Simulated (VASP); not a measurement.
# Sm3H2 (P6/mmm) in VASP: notebook

Runs on Sm3H2. Level: PBE. Tasks: single point, relaxation of cell and atoms.

Program: VASP 6.6.1. These are calculated values, not measurements. Logs are shortened: lines on timing, memory, paths and dates and some standing lists are left out, and cuts for length are marked.

### Step 1. The cell of the first run

The structure is hexagonal, space group P6/mmm (No. 191). The conventional cell has a = 4.968 Å, b = 4.968 Å, c = 4.640 Å, α = 90.00°, β = 90.00°, γ = 120.00°. Within 3.8 Å of Sm (site symmetry -6m2) lie 6 Sm at 2.87 Å and 6 H at 3.42 Å. Within 2.5 Å of Sm (site symmetry 6/mmm) lie 2 H at 1.86 Å. Within 1.2 Å of H (site symmetry 6mm) lie 1 H at 0.92 Å.

The cell was generated, and may not be a known phase.

### Step 2. Single point, PBE

Contents of INCAR:

```
ALGO     = Normal         # electronic algorithm
EDIFF    = 1E-6           # SCF threshold, eV
ENCUT    = 500            # plane-wave cutoff, eV
GGA      = PE             # functional
GGA_COMPAT= False        
ISIF     = 2              # what is computed and relaxed
ISMEAR   = 0              # smearing method
LASPH    = True           # aspherical terms in the spheres
LCHARG   = True           # write CHGCAR
LELF     = True           # ELF
LMAXMIX  = 6              # l up to which the mixer works
LREAL    = False          # projectors in reciprocal space
LVHAR    = True         
LWAVE    = False          # write WAVECAR
NBANDS   = 26             # bands
NELM     = 200            # most SCF steps
PREC     = Accurate       # precision mode
SIGMA    = 0.1            # smearing width, eV
```

Contents of KPOINTS:

```
k-points
0
Gamma
  6 6 4
```

Contents of POSCAR:

```
Sm3H2
1.0
    4.9681051900      0.0000000000      0.0000000000
   -2.4840525900      4.3025053000      0.0000000000
    0.0000000000      0.0000000000      4.6404321100
Sm H
3 2
Direct
    0.3333333300      0.6666666700      0.5000000000
    0.6666666700      0.3333333300      0.5000000000
    0.0000000000      0.0000000000      0.5000000000
    0.0000000000      0.0000000000      0.9005827900
    0.0000000000      0.0000000000      0.0994172100
```

Potentials or basis: VASP PAW PBE potentials, release 64 (Sm_3, H), 4f in core.

On the command line:

```bash
> cat potpaw_PBE.64/Sm_3/POTCAR potpaw_PBE.64/H/POTCAR > POTCAR
> mpirun -np 1 vasp_std > vasp.out
```

OUTCAR:

```text
EDIFF = 1E-6
   ENCUT = 500
   GGA = PE
   ISIF = 2
   ISMEAR = 0
   LASPH = True
   LREAL = False
   NELM = 200
   PREC = Accurate

 ion  position               nearest neighbor table
   1  0.333  0.667  0.500-   2 2.87   3 2.87   2 2.87   3 2.87   3 2.87   2 2.87
   2  0.667  0.333  0.500-   1 2.87   3 2.87   1 2.87   3 2.87   3 2.87   1 2.87
   3  0.000  0.000  0.500-   4 1.86   5 1.86   1 2.87   2 2.87   1 2.87   2 2.87   2 2.87   1 2.87

   4  0.000  0.000  0.901-   3 1.86
   5  0.000  0.000  0.099-   3 1.86

  LATTYP: Found a hexagonal cell.
 ALAT       =     4.9681051900
 C/A-ratio  =     0.9340446574

  Lattice vectors:

 A1 = (   4.9681051900,   0.0000000000,   0.0000000000)
 A2 = (  -2.4840525900,   4.3025053000,   0.0000000000)
 A3 = (   0.0000000000,   0.0000000000,   4.6404321100)

Analysis of symmetry for initial positions (statically):
=====================================================================
 Subroutine PRICEL returns:
 Original cell was already a primitive cell.

 Routine SETGRP: Setting up the symmetry group for a
 hexagonal supercell.

 Subroutine GETGRP returns: Found 24 space group operations
 (whereof 24 operations were pure point group operations)
 out of a pool of 24 trial point group operations.

The static configuration has the point symmetry D_6h.

Analysis of symmetry for dynamics (positions and initial velocities):
=====================================================================
 Subroutine PRICEL returns:
 Original cell was already a primitive cell.

 Routine SETGRP: Setting up the symmetry group for a
 hexagonal supercell.

 Subroutine GETGRP returns: Found 24 space group operations
 (whereof 24 operations were pure point group operations)
 out of a pool of 24 trial point group operations.

The dynamic configuration has the point symmetry D_6h.

 Subroutine INISYM returns: Found 24 space group operations
 (whereof 24 operations are pure point group operations),
 and found     1 'primitive' translations

----------------------------------------------------------------------------------------

                                     Primitive cell

  volume of cell :      99.1906

  direct lattice vectors                    reciprocal lattice vectors
[... 86 lines left out ...]
   LASPH  =      T    aspherical Exc in radial PAW
   ENCUT  =  500.0 eV  36.75 Ry    6.06 a.u.   9.06  9.06  8.46*2*pi/ulx,y,z
   NELM   =    200;   NELMIN=  2; NELMDL= -5     # of ELM steps
   EDIFF  = 0.1E-05   stopping-criterion for ELM
   LREAL  =      F    real-space projection
   EDIFFG = 0.1E-04   stopping-criterion for IOM
   NSW    =      0    number of steps for IOM
   IBRION =     -1    ionic relax: 0-MD 1-quasi-New 2-CG
   NFREE  =      0    steps in history (QN), initial steepest desc. (CG)
   ISIF   =      2    stress and relaxation
   ISYM   =      2    0-nonsym 1-usesym 2-fastsym
   POTIM  = 0.5000    time-step for ionic-motion
   TEBEG  =    0.0;   TEEND  =   0.0 temperature during run
   PSTRESS=    0.0 pullay stress
   NELECT =      35.0000    total number of electrons
   NUPDOWN=      -1.0000    fix difference up-down
   EMIN   =  10.00;   EMAX   =-10.00  energy-range for DOS
   EFERMI =   0.00;   METHOD = LEGACY
   ISMEAR =     0;   SIGMA  =   0.10  broadening in eV -4-tet -1-fermi 0-gaus
   EFERMI_NEDOS =   21; number of points for ismear=-14 and -15
   IALGO  =     38    algorithm
   IMIX   =      4    mixing-type and parameters
     AMIX     =   0.40;   BMIX     =  1.00
     AMIX_MAG =   1.60;   BMIX_MAG =  1.00
  volume/ion in A,a.u.               =      19.84       133.87
  Fermi-wavevector in a.u.,A,eV,Ry     =   1.156842  2.186114 18.208445  1.338283
  Thomas-Fermi vector in A             =   2.293458
   LORBIT       =      0    0 simple, 1 ext, 2 COOP (PROOUT), +10 PAW based schemes
   GGA     = PE    functional components
   LHFCALC =     F    Hartree Fock is set to
   AEXX    =    0.0000 exact exchange contribution
   IVDW    =     0    specifies the selected vdW correction
   LEPSILON=     F    determine dielectric tensor
   LRPA    =     F    only Hartree local field effects (RPA)
 non-spin polarized calculation
 Gauss-broadening in eV      SIGMA  =   0.10
  energy-cutoff  :      500.00
  volume of cell :       99.19
 maximum number of plane-waves:      2541
   NGX = 19   NGY = 19   NGZ = 17

 number of electron      34.9999998 magnetization

 Free energy of the ion-electron system (eV)
  ---------------------------------------------------
  ext. energy  EPLUGINS =         0.00000000
  ---------------------------------------------------
  free energy    TOTEN  =       -13.83281936 eV

  energy without entropy =      -13.81964794  energy(sigma->0) =      -13.82623365

 E-fermi :   2.8139     XC(G=0):  -9.7034

 val. band max:        2.7657872566   @ k =   0.3333   0.3333   0.0000
 cond. band min:       2.8272181587   @ k =   0.1667   0.1667   0.0000
 fundamental gap:      0.0614309021
 Fermi energy:         2.8139235516

 k-point     1 :       0.0000    0.0000    0.0000
  band No.  band energies     occupation
      1     -38.2804      2.00000
      2     -37.4669      2.00000
      3     -37.0202      2.00000
      4     -18.6245      2.00000
      5     -18.6245      2.00000
      6     -18.3316      2.00000
[... 598 lines left out ...]
     25       8.4926      0.00000
     26       8.4935      0.00000

------------------------ aborting loop because EDIFF is reached ----------------------------------------

  FORCE on cell =-STRESS in cart. coord.  units (eV):
  Direction    XX          YY          ZZ          XY          YZ          ZX
  --------------------------------------------------------------------------------------
  -------------------------------------------------------------------------------------
  Total       15.5821191     15.5821191      3.6664732      0.0000000     -0.0000000      0.0000000
  in kB      251.6903022    251.6903018     59.2227374      0.0000003     -0.0000000      0.0000000
  external PRESSURE =     187.5344471 kB  Pullay stress =       0.0000000 kB

 VOLUME and BASIS-vectors are now :
 -----------------------------------------------------------------------------
  energy-cutoff  :      500.00
  volume of cell :       99.19
      direct lattice vectors                 reciprocal lattice vectors
     4.968105190  0.000000000  0.000000000     0.201283983  0.116211362  0.000000000
    -2.484052590  4.302505300  0.000000000     0.000000000  0.232422724  0.000000000
     0.000000000  0.000000000  4.640432110     0.000000000  0.000000000  0.215497173

 POSITION                                       TOTAL-FORCE (eV/Angst)
 -----------------------------------------------------------------------------------
     -0.00000      2.86834      2.32022         0.000000      0.000000      0.000000
      2.48405      1.43417      2.32022        -0.000000     -0.000000      0.000000
      0.00000      0.00000      2.32022        -0.000000      0.000000      0.000000
      0.00000      0.00000      4.17909        -0.000000      0.000000      2.895457
      0.00000      0.00000      0.46134        -0.000000      0.000000     -2.895457
 -----------------------------------------------------------------------------------
    total drift:                               -0.000000      0.000000      0.000000

  FREE ENERGIE OF THE ION-ELECTRON SYSTEM (eV)
  ---------------------------------------------------
  free  energy   TOTEN  =       -13.8328193561 eV

  energy  without entropy=      -13.8196479372  energy(sigma->0) =      -13.82623365
```

stdout:

```text
POSCAR found type information on POSCAR SmH
 POSCAR found :  2 types and       5 ions
 scaLAPACK will be used
 LDA part: xc-table for (Slater+PW92), standard interpolation
 POSCAR, INCAR and KPOINTS ok, starting setup
 FFT: planning ... GRIDC
 FFT: planning ... GRID_SOFT
 FFT: planning ... GRID
 WAVECAR not read
 entering main loop
```

Wall time 25 s (1 thread of Intel Xeon Platinum 8488C (Sapphire Rapids), shared host); peak memory 0.22 GiB.

Results:

- Free energy: -13.8328 eV
- Pressure: 18.8 GPa
- Largest force: 2.895 eV/Å
- Band gap on the k mesh: zero (an odd number of electrons rules out a gap without spin polarisation)

Forces on the atoms (eV/Å):
```
Sm   0.000  0.000  0.000
Sm   0.000  0.000  0.000
Sm   0.000  0.000  0.000
H    0.000  0.000  2.895
H    0.000  0.000 -2.895
```

Levels at points of the mesh, in eV from the Fermi level:
| k point | band 14 | band 15 | band 16 | band 17 | band 18 | band 19 | band 20 | band 21 |
| --- | --- | --- | --- | --- | --- | --- | --- | --- |
| (0.00, 0.00, 0.00) | -2.24 | -0.29 | 0.77 | 0.77 | 0.81 | 0.81 | 2.57 | 2.57 |
| (0.50, 0.00, 0.00) | -2.51 | -1.00 | -0.90 | 0.40 | 0.56 | 0.75 | 0.92 | 0.99 |
| (0.00, 0.00, 0.50) | -1.89 | -0.66 | -0.09 | -0.09 | 0.05 | 0.05 | 1.59 | 2.62 |
| (0.50, 0.00, 0.50) | -2.45 | -1.87 | -0.79 | -0.30 | 0.29 | 0.45 | 0.61 | 1.55 |

Caveat: the stress differs along the axes, from 6 to 25 GPa; spin-orbit coupling is left out, which moves the levels of the heavy elements; the 4f electrons are frozen in the core, so they carry no moment and show no levels; forces of over 1 eV/Å act on the atoms, so gaps and moduli don't describe the material at rest. Spin polarisation is off, so any magnetic state and its effect on volume and gap are missing.

### Step 3. Single point, PBE

This run uses another cell than the first one, of 30.04 Å³/atom.

Contents of INCAR:

```
  PREC = Accurate
  ENCUT = 500
  EDIFF = 1E-6
  ISMEAR = 0
  SIGMA = 0.1
  LREAL = False
  LASPH = True
  NELM = 200
  ALGO = Normal
  ISIF = 2
  LWAVE = False
  LCHARG = False
  GGA = PE
  NBANDS = 26
  GGA_COMPAT = False
  LMAXMIX = 6
```

Contents of KPOINTS:

```
regular mesh
0
Gamma
  6 6 4
```

Contents of POSCAR:

```
Sm3H2
1.0
    5.9909031576     -0.0000000035      0.0000000000
   -2.9954515758      5.1882743278      0.0000000000
    0.0000000000      0.0000000000      4.8320672855
Sm H
3 2
Direct
    0.3333333333      0.6666666667      0.5000000000
    0.6666666667      0.3333333333      0.5000000000
    0.0000000000      0.0000000000      0.5000000000
    0.0000000000      0.0000000000      0.9237804671
    0.0000000000      0.0000000000      0.0762195329
```

Potentials or basis: VASP PAW PBE potentials, release 64 (Sm_3, H), 4f in core.

On the command line:

```bash
> cat potpaw_PBE.64/Sm_3/POTCAR potpaw_PBE.64/H/POTCAR > POTCAR
> mpirun -np 1 vasp_std > vasp.out
```

Run time: 52 s. Hardware: 1 thread of Intel Xeon Platinum 8488C (Sapphire Rapids), shared host; peak memory 0.29 GiB.

Results (log left out):

```yaml
Free_energy: -16.8568 eV
Pressure: 0.1 GPa
Largest_force: 0.051 eV/Å
Band_gap_on_the_k_mesh: zero (an odd number of electrons rules out a gap without spin polarisation)
```

Forces in eV/Å, atoms in the order of the input:
```
Sm   0.000  0.000  0.000
Sm   0.000  0.000  0.000
Sm   0.000  0.000  0.000
H    0.000  0.000  0.051
H    0.000  0.000 -0.051
```

Stress tensor (GPa, compression positive):
```
 0.20  0.00  0.00
 0.00  0.20  0.00
 0.00  0.00 -0.02
```

Levels at points of the mesh, in eV from the Fermi level:
```tsv
k point	band 13	band 14	band 15	band 16	band 17	band 18	band 19	band 20	band 21	band 22
(0.00, 0.00, 0.00)	-9.50	-3.30	-0.22	0.50	0.50	0.60	0.60	1.08	1.08	1.10
(0.50, 0.00, 0.00)	-9.49	-1.76	-1.65	-1.12	0.06	0.18	0.28	0.56	0.85	0.96
(0.00, 0.00, 0.50)	-8.35	-2.90	-0.02	0.03	0.03	0.24	0.24	0.31	0.91	0.91
(0.50, 0.00, 0.50)	-8.34	-1.48	-1.01	-0.79	-0.77	-0.72	-0.07	0.13	0.28	0.39
```

Caveat: spin-orbit coupling is left out, which moves the levels of the heavy elements; the 4f electrons are frozen in the core, so they carry no moment and show no levels.

### Step 4. Single point, PBE

This run uses another cell than the first one, of 30.18 Å³/atom.

Contents of INCAR:

```
SYSTEM = Sm3H2
PREC     = Accurate       ! precision mode
ENCUT    = 500            ! plane-wave cutoff, eV
EDIFF    = 1E-6           ! SCF threshold, eV
ISMEAR   = 0              ! smearing method
SIGMA    = 0.1            ! smearing width, eV
LREAL    = .False.        ! projectors in reciprocal space
LASPH    = .True.         ! aspherical terms in the spheres
NELM     = 200            ! most SCF steps
ALGO     = Normal         ! electronic algorithm
ISIF     = 2              ! what is computed and relaxed
LWAVE    = .False.        ! write WAVECAR
LCHARG   = .False.        ! write CHGCAR
GGA      = PE             ! functional
NBANDS   = 26             ! bands
GGA_COMPAT= .False.      
LMAXMIX  = 6              ! l up to which the mixer works
```

Contents of KPOINTS:

```
regular mesh
0
Gamma
  6 6 8
  0 0 0
```

Contents of POSCAR:

```
Sm3H2
1.0
    5.9711494878      0.0000000000      0.0000000000
   -2.9855747439      5.1711671463      0.0000000000
    0.0000000000      0.0000000000      4.8870925576
Sm H
3 2
Direct
    0.3333333333      0.6666666667      0.5000000000
    0.6666666667      0.3333333333      0.5000000000
    0.0000000000      0.0000000000      0.5000000000
    0.0000000000      0.0000000000      0.9250002174
    0.0000000000      0.0000000000      0.0749997826
```

On the command line:

```bash
> cat potpaw_PBE.64/Sm_3/POTCAR potpaw_PBE.64/H/POTCAR > POTCAR
> mpirun -np 1 vasp_std > vasp.out
```

Wall time 70 s (1 thread of Intel Xeon Platinum 8488C (Sapphire Rapids), shared host); peak memory 0.32 GiB.

It converged, with:

```
Free energy            : -16.8373 eV
Pressure               : 0.1 GPa
Largest force          : 0.053 eV/Å
Band gap on the k mesh : zero (an odd number of electrons rules out a gap without spin polarisation)
```

Forces in eV/Å, atoms in the order of the input:
```
Sm   0.000  0.000  0.000
Sm   0.000  0.000  0.000
Sm   0.000  0.000  0.000
H    0.000  0.000  0.053
H    0.000  0.000 -0.053
```

Stress tensor (GPa, compression positive):
```
0.14 0.00 0.00
0.00 0.14 0.00
0.00 0.00 0.01
```

Levels at points of the mesh, in eV from the Fermi level:
```
           k point  band 14  band 15  band 16  band 17  band 18  band 19  band 20  band 21
(0.00, 0.00, 0.00)    -3.27    -0.19     0.55     0.55     0.64     0.64     1.04     1.04
(0.50, 0.00, 0.00)    -1.71    -1.64    -1.08     0.02     0.20     0.30     0.60     0.91
(0.00, 0.00, 0.50)    -2.91    -0.04     0.05     0.05     0.28     0.28     0.33     0.93
(0.50, 0.00, 0.50)    -1.49    -0.99    -0.78    -0.77    -0.70    -0.03     0.14     0.30
```

Caveat: spin-orbit coupling is left out, which moves the levels of the heavy elements; the 4f electrons are frozen in the core, so they carry no moment and show no levels. Spin polarisation is off, so any magnetic state and its effect on volume and gap are missing.

### Step 5. Relaxation of cell and atoms, PBE

Contents of INCAR:

```
SYSTEM = Sm3H2
ALGO = Normal
EDIFF = 1E-7
EDIFFG = -0.04
ENCUT = 500
GGA = PE
GGA_COMPAT = .False.
IBRION = 2
ISIF = 3
ISMEAR = 0
LASPH = .True.
LCHARG = .False.
LMAXMIX = 6
LREAL = .False.
LWAVE = .False.
NELM = 200
NELMIN = 4
NSW = 90
PREC = Accurate
SIGMA = 0.1
```

Contents of KPOINTS:

```
k-points
0
Gamma
  6 6 4
  0 0 0
```

Contents of POSCAR:

```
Sm3H2
1.0
    4.9681051900      0.0000000000      0.0000000000
   -2.4840525900      4.3025053000      0.0000000000
    0.0000000000      0.0000000000      4.6404321100
Sm H
3 2
Direct
    0.3333333300      0.6666666700      0.5000000000
    0.6666666700      0.3333333300      0.5000000000
    0.0000000000      0.0000000000      0.5000000000
    0.0000000000      0.0000000000      0.9005827900
    0.0000000000      0.0000000000      0.0994172100
```

On the command line:

```bash
> cat potpaw_PBE.64/Sm_3/POTCAR potpaw_PBE.64/H/POTCAR > POTCAR
> mpirun -np 1 vasp_std > vasp.out
```

Run time: 3.1 min. Hardware: 1 thread of Intel Xeon Platinum 8488C (Sapphire Rapids), shared host; peak memory 0.23 GiB.

The run converged. Its results:

```
Free energy                           : -16.8104 eV
Relaxed volume                        : 30.16 Å³/atom
Relaxed cell                          : a = 5.988 Å, b = 5.988 Å, c = 4.856 Å, α = 90.00°, β = 90.00°, γ = 120.00°
Space group after relaxing (to 0.1 Å) : P6/mmm (No. 191)
Energy gained by relaxing             : 595.5 meV/atom
Ionic steps                           : 11
Pressure after relaxing               : -0.1 GPa
Largest force after relaxing          : 0.038 eV/Å
Band gap on the k mesh                : zero (an odd number of electrons rules out a gap without spin polarisation)
```

Forces on the atoms (eV/Å):
```
Sm   0.000  0.000  0.000
Sm   0.000  0.000  0.000
Sm   0.000  0.000  0.000
H    0.000  0.000 -0.038
H    0.000  0.000  0.038
```

Stress tensor (GPa, compression positive):
```
 0.01  0.00  0.00
 0.00  0.01  0.00
 0.00  0.00 -0.17
```

Step by step:
```csv
step,energy change (eV),largest force (eV/Å),pressure (GPa),volume (Å³)
1,0.0000,2.8954,18.75,99.19
2,-2.7695,2.5285,3.01,135.90
3,-2.7653,3.5308,2.65,138.30
4,-2.6504,2.6276,-1.54,161.48
5,-2.9528,0.6917,0.54,147.07
6,-2.9539,0.5999,0.62,146.62
7,-2.9543,0.5060,0.69,146.19
8,-2.9768,0.1423,-0.10,151.19
9,-2.9768,0.1274,-0.13,151.38
10,-2.9774,0.1265,-0.01,150.51
11,-2.9775,0.0379,-0.05,150.80
```

Final structure:
```
Sm H
1.0
     5.98818    0.00000    0.00000
    -2.99409    5.18591    0.00000
     0.00000    0.00000    4.85604
Sm H
3 2
Cartesian
  0.0000 3.4573 2.4280
  2.9941 1.7286 2.4280
  0.0000 0.0000 2.4280
  5.9882 0.0000 4.4880
  0.0000 0.0000 0.3680
```

Levels at points of the mesh, in eV from the Fermi level:
```tsv
k point	band 13	band 14	band 15	band 16	band 17	band 18	band 19	band 20	band 21
(0.00, 0.00, 0.00)	-9.47	-3.30	-0.22	0.51	0.51	0.60	0.60	1.06	1.06
(0.50, 0.00, 0.00)	-9.45	-1.75	-1.66	-1.11	0.04	0.18	0.28	0.56	0.94
(0.00, 0.00, 0.50)	-8.36	-2.91	-0.02	0.04	0.04	0.24	0.24	0.31	0.91
(0.50, 0.00, 0.50)	-8.35	-1.49	-1.01	-0.79	-0.78	-0.73	-0.06	0.14	0.38
```

Caveat: the volume moved by over 15 % at a fixed basis, so the end points are rough; the highest band is partly filled, so the run has too few bands; spin-orbit coupling is left out, which moves the levels of the heavy elements; the 4f electrons are frozen in the core, so they carry no moment and show no levels. Spin polarisation is off, so any magnetic state and its effect on volume and gap are missing.

(Part 1 of 2 ends here.)

The gap in the log of VASP goes by the Fermi energy; the results here count the filled bands.